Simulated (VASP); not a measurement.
OSZICAR of a VASP run on Ag:

**OSZICAR**
```
       N       E                     dE             d eps       ncg     rms          rms(c)
DAV:   1    -0.243107302388E+02   -0.24311E+02   -0.99771E-05 11600   0.119E-01    0.148E-02
DAV:   2    -0.243108062656E+02   -0.76027E-04   -0.10624E-03 16885   0.387E-01    0.373E-02
DAV:   3    -0.243107137458E+02    0.92520E-04   -0.52547E-04 16238   0.273E-01    0.179E-03
DAV:   4    -0.243107139207E+02   -0.17497E-06   -0.16049E-06  8915   0.675E-03
   1 F= -.24310714E+02 E0= -.24310405E+02  d E =-.927490E-03
```

Problem. Which electronic solver shows in the log?

Solution. It is blocked Davidson (ALGO = Normal, or the opening steps of other solvers). The INCAR had ALGO = Normal.

Problem. Can the final energy be trusted as converged?

Solution. Self-consistency was reached. It stopped with EDIFF = 1E-6, NELM = 100 (PBE GGA, plane waves, VASP's PBE PAW potentials (set 64)).

The cell is a supercell of nine (111) layers of fcc Ag, one atom each, with a slip along <112> between two layers and the atoms left unrelaxed.
